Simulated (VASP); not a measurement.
Here is the system:

```
AuCu3
1.0
    3.73539     0.00000     0.00000
    0.00000     3.73539     0.00000
    0.00000     0.00000     3.73539
Cu Au
3 1
Cartesian
  0.01093   1.83576   1.88535
  1.85606   0.03882   1.84130
  1.84648   1.85447   0.01832
  0.02192   0.00634  -0.00959
```

Level of theory: PBEsol GGA, VASP's PBE PAW potentials (set 64) (plane waves; VASP). Numerical set-up: 300 eV cut-off, 7×7×7 Γ-centred mesh shifted by (0.5, 0.5, 0.5), first-order Methfessel-Paxton smearing of 0.20 eV, potentials Cu Au.

At this cut-off the stress carries a Pulay error, which pulls relaxed volumes low.

Question: Give the stress tensor in GPa (positive for a compressed cell).

Answer: 
```
-4.26   0.02   0.08
 0.02  -4.14  -0.17
 0.08  -0.17  -4.22
```
The pressure is its mean diagonal, -4.21 GPa.

The structure comes from a computed database's Cu3Au entry; how it stands against other phases isn't given here. The cell was not relaxed at this level, atoms are displaced from their ideal sites.
